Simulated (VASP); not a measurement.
Calculation: PBE GGA, VASP's PBE PAW potentials (set 64) (plane waves; VASP).

VASP ran on this input.

**INCAR**
```
! general
SYSTEM   =  FeAl
PREC     =  Accurate
ENCUT    =  400
LREAL    =  F   ! projection in real space or not
LASPH    =  T

! electronic loop
EDIFF    =  1E-6
NELM     =  100   ! most electronic steps
ALGO     =  Normal
LMAXMIX  =  4   ! l cut-off of mixed one-centre charges

! smearing
ISMEAR   =  1   ! Methfessel-Paxton
SIGMA    =  0.1   ! width (eV)

! functional
GGA      =  PE

! ions
IBRION   =  2   ! conjugate gradients
NSW      =  40   ! most ionic steps
ISIF     =  2   ! forces and stress, cell fixed
EDIFFG   =  -0.01   ! ionic stop

! output
LWAVE    =  F
LCHARG   =  F
```

**KPOINTS**
```
K-points
0
gamma
  9 9 9
```

### POSCAR
```
FeAl
1
    2.9682000000     0.0000000000     0.0000000000
    0.0000000000     2.9682000000     0.0000000000
    0.0000000000     0.0000000000     2.9682000000
Al Fe
1 1
Direct
  0.5404285426   0.5168452261   0.5000000000
  0.0000000000   0.0000000000   0.0000000000
```

POTCAR, in this order: Al Fe (PBE.64 set). Program: vasp_std.

Question: Predict the energy per atom (σ→0), band gap (on the k-mesh).

Answer: 
```
Item                                                        Result
------------------------  ----------------------------------------
energy per atom (σ→0)                               -6.248 eV/atom
band gap (on the k-mesh)  none (metal, semimetal or under 0.01 eV)
```

File OSZICAR:
```
...
DAV:   2    -0.124957992282E+02   -0.11193E-05   -0.27999E-05  4535   0.788E-02    0.736E-03
DAV:   3    -0.124957989170E+02    0.31116E-06   -0.57619E-06  3273   0.345E-02
   4 F= -.12495799E+02 E0= -.12495997E+02  d E =-.478639E-01
       N       E                     dE             d eps       ncg     rms          rms(c)
DAV:   1    -0.124958104969E+02   -0.11269E-04   -0.20249E-03  3732   0.387E-01    0.608E-03
DAV:   2    -0.124958110938E+02   -0.59692E-06   -0.11130E-05  4426   0.525E-02    0.445E-03
DAV:   3    -0.124958109103E+02    0.18343E-06   -0.21928E-06  1879   0.226E-02
   5 F= -.12495811E+02 E0= -.12496009E+02  d E =-.119933E-04
```

The compound is FeAl in the CsCl type structure. In the starting cell atoms are displaced from their ideal sites. This run relaxes the ions in a fixed cell. Symmetry was kept, so distortions that lower it aren't found. The run is not spin-polarised, so no magnetic state was tried. The electron count is odd and the run is not spin-polarised, which forces a metal.
